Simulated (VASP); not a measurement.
Shape and ions are relaxed at each volume.

Data:

```
CELL_PARAMETERS angstrom
      4.63507     0.00000     0.00000
      0.00000     4.63507     0.00000
      0.00000     0.00000     3.26363
ATOMIC_POSITIONS crystal
  Ir 0.00000 0.00000 0.00000
  Ir 0.50000 0.50000 0.50000
  O  0.30818 0.30818 0.00000
  O  0.80818 0.19182 0.50000
  O  0.19182 0.80818 0.50000
  O  0.69182 0.69182 0.00000
```

These are vdW-DF2, VASP's PBE PAW potentials (set 64) (plane waves; VASP) values and carry that method's errors. Numerical set-up: 520 eV cut-off, 7×7×9 Γ-centred mesh, first-order Methfessel-Paxton smearing of 0.10 eV, potentials Ir O.

### Question
Give the energy at these volumes per atom, relative to the lowest: 10.97, 11.32, 11.67, 12.02, 12.37 Å³.

### Answer
33.9, 8.3, 0.0, 6.3, 24.9 meV/atom. A third-order Birch-Murnaghan fit gives B0 = 221 GPa and B0′ = 4.8.

The compound is IrO2 in the rutile structure. It was relaxed first, which changed the volume by +10 %.
